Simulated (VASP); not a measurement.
WN (space group P-6m2): computed properties

Level of theory: r2SCAN+rVV10, VASP's PBE PAW potentials (set 64) (plane waves; VASP 6.6.1).

```yaml
space_group: P-6m2 (187)
cell: a = 2.853 Å, b = 2.853 Å, c = 2.895 Å, α = 90.00°, β = 90.00°, γ = 120.00°
volume_per_atom: 10.20 Å³/atom
band gap (over mesh and band path): none (metal, semimetal or under 0.01 eV)
density: 16.10 g/cm³
```

```
WN
1.0
    2.85288     0.00000     0.00000
   -1.42644     2.47067     0.00000
    0.00000     0.00000     2.89511
N W
1 1
Direct
  0.00000   0.00000   0.00000
  0.33333   0.66667   0.50000
```

Unless said otherwise, spin-orbit coupling is left out, though it shifts the bands of the heavy elements here.

The structure comes from a measured WN entry (P-6m2) of the Crystallography Open Database, whose conditions weren't checked. It was relaxed first. Symmetry was kept, so distortions that lower it aren't found. The electron count is odd and the run is not spin-polarised, which forces a metal.
